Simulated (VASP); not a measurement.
VASP runs on CaSe share one base input (PBE GGA, plane waves, VASP's PBE PAW potentials (set 64)) and change the settings named in each case.

File KPOINTS:
```
Automatic mesh
0
Gamma
7 7 1
0 0 0
```

**POSCAR**
```
CaSe
1
    4.5310560000     0.0000000000     0.0000000000
   -2.2655280000     3.9240100000     0.0000000000
    0.0000000000     0.0000000000    14.0000000000
Ca Se
1 1
Direct
  0.6666670000   0.3333330000   0.5000000000
  0.3333330000   0.6666670000   0.5000000000
```

INCAR:
```
# general
SYSTEM  = CaSe
PREC    = Accurate
ENCUT   = 300
LREAL   = .FALSE.
LASPH   = .TRUE.

# electronic loop
EDIFF   = 1E-6
NELM    = 100
ALGO    = Normal
LMAXMIX = 4

# smearing
ISMEAR  = -1
SIGMA   = 0.05

# functional
GGA     = PE

# ions
ISIF    = 2

# output
LWAVE   = .FALSE.
LCHARG  = .FALSE.
```

POTCAR, in this order: Ca_sv Se (PBE.64 set). Program: vasp_std.

```json
[
 {"change": "base run", "E (eV/atom)": "-4.0319"},
 {"change": "GGA = PS", "E (eV/atom)": "-4.2578"},
 {"change": "GGA_COMPAT = .FALSE., LNONCOLLINEAR = .TRUE., LSORBIT = .TRUE., MAGMOM = 0.0 0.0 0.0 0.0 0.0 0.0, program vasp_ncl", "E (eV/atom)": "-4.0423"},
 {"change": "KPOINTS 3×3×1 Γ-centred mesh", "E (eV/atom)": "-4.0324"}
]
```
 Energies of different potentials or functionals have different zeros.  The cell holds a wide vacuum, so values per volume refer to the whole cell.

The cell is a sheet with vacuum, built from a generated structure.
